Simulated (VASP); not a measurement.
Given:

```yaml
crystal:
  lattice:
    - [1.13335, -1.96302, 0.00000]
    - [1.13335, 1.96302, 0.00000]
    - [0.00000, 0.00000, 3.55749]
  atoms:
    - { symbol: Be, position: [0.33970, 0.66030, 0.25000] }
    - { symbol: Be, position: [0.66667, 0.33333, 0.75000] }
```

These are PBE GGA, VASP's PBE PAW potentials (set 64) (plane waves; VASP) values and carry that method's errors. Settings: 480 eV cut-off, 18×18×10 Γ-centred mesh, first-order Methfessel-Paxton smearing of 0.10 eV, potentials Be.

Give the force on each atom (eV/Å).

| atom | Fx | Fy | Fz |
|---|---|---|---|
| Be1 | 0.000 | 0.092 | 0.000 |
| Be2 | 0.000 | -0.092 | 0.000 |

Give the stress tensor in GPa (positive for a compressed cell).

```
-1.56   0.00   0.00
 0.00  -0.24   0.00
 0.00   0.00   1.94
```
The pressure is its mean diagonal, 0.05 GPa.

The compound is Be in the hcp structure. This cell was strained or had an atom moved on purpose.
